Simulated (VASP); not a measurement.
# Te2Mo (Pmn2_1) in VASP: a series of runs, part 2 of 2

VASP 6.6.1. The steps go on from the part before.

**3. Relaxation of cell and atoms, LDA**

This run uses another cell than the first one, of 24.03 Å³/atom, 0.953 times its volume.

Contents of INCAR:

```
SYSTEM = Te2Mo
ALGO = Normal ; EDIFF = 1E-7
EDIFFG = -0.005 ; ENCUT = 600
IBRION = 2 ; ISIF = 3
ISMEAR = 0 ; KPAR = 4
LASPH = .True. ; LCHARG = .False.
LREAL = .False. ; LWAVE = .False.
NELM = 80 ; NSW = 90
PREC = Accurate ; SIGMA = 0.03
```

Contents of KPOINTS:

```
k-points
0
Gamma
  8 4 2
  0 0 0
```

Contents of POSCAR:

```
Te2Mo                                   
1.0
    3.4414498827      0.0000000000      0.0000000000
    0.0000000000      6.3110725912      0.0000000000
    0.0000000000      0.0000000000     13.2750515538
  Mo              Te            
     4     8
Direct
     0.0000000000000000    0.6062585756088421    0.4991734590011994
     0.5000000000000000    0.3937414243911581    0.9991734590011992
     0.0000000000000000    0.0300974738317837    0.0129666899525538
     0.5000000000000000    0.9699025261682162    0.5129666899525539
     0.0000000000000000    0.8625345745777637    0.6593468200318134
     0.5000000000000000    0.1374654254222365    0.1593468200318135
     0.0000000000000000    0.6406960290248899    0.1111404260082502
     0.5000000000000000    0.3593039709751102    0.6111404260082504
     0.0000000000000000    0.2902345946552201    0.8529141320825130
     0.5000000000000000    0.7097654053447796    0.3529141320825129
     0.0000000000000000    0.2168030899689906    0.4002794729236760
     0.5000000000000000    0.7831969100310094    0.9002794729236762
```

Potentials or basis: VASP PAW LDA potentials, release 64 (Mo_sv, Te).

The run is started by

```console
> cat potpaw_LDA.64/Mo_sv/POTCAR potpaw_LDA.64/Te/POTCAR > POTCAR
> mpirun -np 4 vasp_std > vasp.out
```

OUTCAR:

```text
SYSTEM = Te2Mo
   EDIFF = 1E-7
   EDIFFG = -0.005
   ENCUT = 600
   IBRION = 2
   ISIF = 3
   ISMEAR = 0
   LASPH = .True.
   LREAL = .False.
   NELM = 80
   NSW = 90
   PREC = Accurate

 ion  position               nearest neighbor table
   1  0.000  0.606  0.499-   5 2.67  10 2.68  10 2.68   8 2.76   8 2.76  11 2.79   4 2.87   4 2.87

   2  0.500  0.394  0.999-   6 2.67   9 2.68   9 2.68   7 2.76   7 2.76  12 2.79   3 2.87   3 2.87

   3  0.000  0.030  0.013-   6 2.68   6 2.68   9 2.69  12 2.76  12 2.76   7 2.78   2 2.87   2 2.87

   4  0.500  0.970  0.513-   5 2.68   5 2.68  10 2.69  11 2.76  11 2.76   8 2.78   1 2.87   1 2.87

   5  0.000  0.863  0.659-   1 2.67   4 2.68   4 2.68   8 3.63   8 3.63  12 3.67  12 3.67   8 3.67
                             8 3.67
   6  0.500  0.137  0.159-   2 2.67   3 2.68   3 2.68   7 3.63   7 3.63  11 3.67  11 3.67   7 3.67
                             7 3.67
   7  0.000  0.641  0.111-   2 2.76   2 2.76   3 2.78  12 3.41  12 3.41   6 3.63   6 3.63  10 3.67
                            10 3.67   6 3.67   6 3.67
   8  0.500  0.359  0.611-   1 2.76   1 2.76   4 2.78  11 3.41  11 3.41   5 3.63   5 3.63   9 3.67
                             9 3.67   5 3.67   5 3.67
   9  0.000  0.290  0.853-   2 2.68   2 2.68   3 2.69  12 3.61  12 3.61   8 3.67   8 3.67
  10  0.500  0.710  0.353-   1 2.68   1 2.68   4 2.69  11 3.61  11 3.61   7 3.67   7 3.67
  11  0.000  0.217  0.400-   4 2.76   4 2.76   1 2.79   8 3.41   8 3.41  10 3.61  10 3.61   6 3.67
                             6 3.67
  12  0.500  0.783  0.900-   3 2.76   3 2.76   2 2.79   7 3.41   7 3.41   9 3.61   9 3.61   5 3.67
                             5 3.67

[... 344 lines left out ...]
  energy  without entropy=      -82.3156994640  energy(sigma->0) =      -82.31625748

[... ionic steps 4 to 29 ...]

--------------------------------------- Ionic step       30  -------------------------------------------

 number of electron     103.9999993 magnetization

------------------------ aborting loop because EDIFF is reached ----------------------------------------
[... 87 lines left out ...]
--------------------------------------- Ionic step       32  -------------------------------------------

 number of electron     103.9999993 magnetization

 Free energy of the ion-electron system (eV)
  ---------------------------------------------------
  ext. energy  EPLUGINS =         0.00000000
  ---------------------------------------------------
  free energy    TOTEN  =       -82.31720819 eV

  energy without entropy =      -82.31610961  energy(sigma->0) =      -82.31665890

 E-fermi :   8.8801     XC(G=0): -10.8473

 val. band max:        8.8671832982   @ k =   0.1250   0.0000   0.0000
 cond. band min:       8.9046204059   @ k =   0.1250   0.2500   0.0000
 fundamental gap:      0.0374371077
 Fermi energy:         8.8801178841

 k-point     1 :       0.0000    0.0000    0.0000
  band No.  band energies     occupation
      1     -51.8625      2.00000
      2     -51.8625      2.00000
      3     -51.7970      2.00000
      4     -51.7970      2.00000
      5     -26.3396      2.00000
      6     -26.3396      2.00000
[... 1549 lines left out ...]
     61      11.0820      0.00000
     62      11.0820      0.00000

 [... further k-points ...]
[... 5 lines left out ...]
  --------------------------------------------------------------------------------------
  -------------------------------------------------------------------------------------
  Total       -0.0173918      0.0144247     -0.0444332      0.0000000      0.0000000      0.0000000
  in kB       -0.0966582      0.0801678     -0.2469457      0.0000000      0.0000000      0.0000000
  external PRESSURE =      -0.0878120 kB  Pullay stress =       0.0000000 kB
[... 27 lines left out ...]
  FREE ENERGIE OF THE ION-ELECTRON SYSTEM (eV)
  ---------------------------------------------------
  free  energy   TOTEN  =       -82.3172081872 eV

  energy  without entropy=      -82.3161096071  energy(sigma->0) =      -82.31665890

 reached required accuracy - stopping structural energy minimisation
```

Wall time 1.6 h (4 MPI ranks of Intel Xeon Platinum 8259CL at 2.50GHz (Skylake/Cascade Lake), shared host); peak memory 0.68 GiB.

Results:

- Free energy: -82.3172 eV
- Relaxed volume: 24.02 Å³/atom
- Relaxed cell: a = 3.442 Å, b = 6.310 Å, c = 13.274 Å, α = 90.00°, β = 90.00°, γ = 90.00°
- Space group after relaxing (to 0.05 Å): Pmn2_1 (No. 31)
- Energy gained by relaxing: 0.0 meV/atom
- Ionic steps: 32
- Pressure after relaxing: 0.0 GPa
- Largest force after relaxing: 0.004 eV/Å
- Band gap on the k mesh: none (metal or under the smearing width)

Forces on the atoms (eV/Å):
```
Mo   0.000 -0.001 -0.004
Mo   0.000  0.001 -0.004
Mo   0.000  0.000 -0.002
Mo   0.000  0.000 -0.002
Te   0.000 -0.002  0.001
Te   0.000  0.002  0.001
Te   0.000  0.000  0.000
Te   0.000  0.000  0.000
Te   0.000  0.002  0.004
Te   0.000 -0.002  0.004
Te   0.000 -0.002  0.002
Te   0.000  0.002  0.002
```

The path:
```
step  energy change (eV)  largest force (eV/Å)  pressure (GPa)  volume (Å³)
   1              0.0000                0.0084           -0.04       288.32
   2              0.0000                0.0149            0.06       288.10
   3              0.0000                0.0065            0.01       288.23
   4              0.0000                0.0054            0.00       288.24
   5              0.0000                0.0087           -0.01       288.26
   6              0.0000                0.0068           -0.01       288.24
   7             -0.0001                0.0078            0.00       288.17
   8             -0.0001                0.0121            0.02       288.05
   9             -0.0001                0.0099            0.01       288.11
  10             -0.0001                0.0084            0.00       288.11
  11             -0.0001                0.0101           -0.02       288.10
  12             -0.0001                0.0086            0.00       288.05
  13             -0.0001                0.0066            0.03       287.94
  14             -0.0001                0.0088            0.02       287.94
  15             -0.0002                0.0140            0.00       287.96
  16             -0.0002                0.0097            0.00       287.98
  17             -0.0002                0.0118           -0.02       288.04
  18             -0.0002                0.0068            0.01       288.01
  19             -0.0002                0.0117            0.05       287.95
  20             -0.0002                0.0089            0.03       287.98
  21             -0.0002                0.0095            0.03       288.00
  22             -0.0003                0.0103            0.02       288.07
  23             -0.0003                0.0292            0.00       288.20
  24             -0.0003                0.0208            0.01       288.14
  25             -0.0003                0.0147           -0.01       288.21
  26             -0.0003                0.0093           -0.04       288.30
  27             -0.0003                0.0095           -0.05       288.33
  28             -0.0004                0.0072           -0.02       288.28
  29             -0.0004                0.0112            0.00       288.25
  30             -0.0004                0.0070            0.01       288.24
  31             -0.0004                0.0069            0.02       288.22
  32             -0.0004                0.0043           -0.01       288.28
```

Final structure:
```
Mo Te
1.0
     3.44200    0.00000    0.00000
     0.00000    6.30977    0.00000
     0.00000    0.00000   13.27372
Mo Te
4 8
Direct
  0.00000 0.60386 0.49918
  0.50000 0.39614 0.99918
  0.00000 0.03263 0.01297
  0.50000 0.96737 0.51297
  0.00000 0.86030 0.65935
  0.50000 0.13970 0.15935
  0.00000 0.64313 0.11110
  0.50000 0.35687 0.61110
  0.00000 0.29240 0.85287
  0.50000 0.70760 0.35287
  0.00000 0.21433 0.40035
  0.50000 0.78567 0.90035
```

Levels at points of the mesh, in eV from the Fermi level:
```
           k point  band 49  band 50  band 51  band 52  band 53  band 54  band 55  band 56
(0.00, 0.00, 0.00)    -0.41    -0.24     0.08     0.34     0.35     0.58     0.79     0.91
(0.50, 0.00, 0.00)    -1.71    -1.71    -1.43    -1.43     0.94     0.94     1.13     1.13
(0.00, 0.50, 0.00)    -0.96    -0.96    -0.64    -0.41    -0.17    -0.15     0.77     0.90
(0.50, 0.50, 0.00)    -1.15    -1.15    -1.07    -1.07     0.97     0.97     1.00     1.00
(0.00, 0.00, 0.50)    -0.11    -0.11     0.16     0.16     0.43     0.43     0.85     0.85
(0.50, 0.00, 0.50)    -1.65    -1.65    -1.58    -1.58     0.91     0.91     1.11     1.11
(0.00, 0.50, 0.50)    -0.97    -0.97    -0.45    -0.45    -0.11    -0.11     0.82     0.82
(0.50, 0.50, 0.50)    -1.15    -1.15    -1.05    -1.05     0.94     0.94     1.03     1.03
```
